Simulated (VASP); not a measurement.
Calculation: AM05 GGA, VASP's PBE PAW potentials (set 64) (plane waves; VASP 6.6.1).

VASP input:

**INCAR**
```
! general
SYSTEM =ZrSe2
PREC   =Accurate
ENCUT  =520
LREAL  =.FALSE.
LASPH  =.TRUE.

! electronic loop
EDIFF  =1E-7
NELM   =100
ALGO   =Normal
LMAXMIX=4

! smearing
ISMEAR =0
SIGMA  =0.05

! functional
GGA    =AM

! ions
IBRION =2
NSW    =30
ISIF   =4
EDIFFG =-0.01

! output
LWAVE  =.FALSE.
LCHARG =.FALSE.
```

KPOINTS:
```
K-points
0
G
 7 7 4
0 0 0
```

### POSCAR
```
ZrSe2
1.0
  1.8367294345  -3.1813089196   0.0000000000
  1.8367294345   3.1813089196   0.0000000000
  0.0000000000   0.0000000000   6.3796697120
Zr Se
1 2
Direct
  1.0000000000   0.0000000000   0.0000000000
  0.3333330000   0.6666670000   0.2419346903
  0.6666670000   0.3333330000   0.7580653097
```

POTCAR, in this order: Zr_sv Se (PBE.64 set). Program: vasp_std.

Without a dispersion term in the relaxation, distances and binding between the weakly bound layers, chains or molecules are unreliable, and so is what depends on them.

What does the run give for the energy per atom (σ→0)?

The energy per atom (σ→0) is -6.670 eV/atom.

### OSZICAR
```
...
DAV:   3    -0.200119084848E+02    0.33818E-02   -0.72571E-03  1160   0.605E-01    0.181E-01
DAV:   4    -0.200111716885E+02    0.73680E-03   -0.20628E-03  1208   0.339E-01    0.563E-02
DAV:   5    -0.200111815293E+02   -0.98408E-05   -0.25566E-04  1064   0.101E-01    0.243E-02
DAV:   6    -0.200111794259E+02    0.21035E-05   -0.23237E-05  1152   0.287E-02    0.129E-02
DAV:   7    -0.200111817459E+02   -0.23200E-05   -0.10487E-05  1144   0.200E-02    0.302E-03
DAV:   8    -0.200111819481E+02   -0.20219E-06   -0.97281E-07  1056   0.636E-03    0.130E-03
DAV:   9    -0.200111819988E+02   -0.50713E-07   -0.17031E-07   960   0.267E-03
   5 F= -.20011182E+02 E0= -.20011156E+02  d E =-.114118E-01
```

The compound is ZrSe2 in the 1T layered structure. This cell is one point of a volume scan, at 0.94 of the reference volume. Symmetry was kept, so distortions that lower it aren't found.
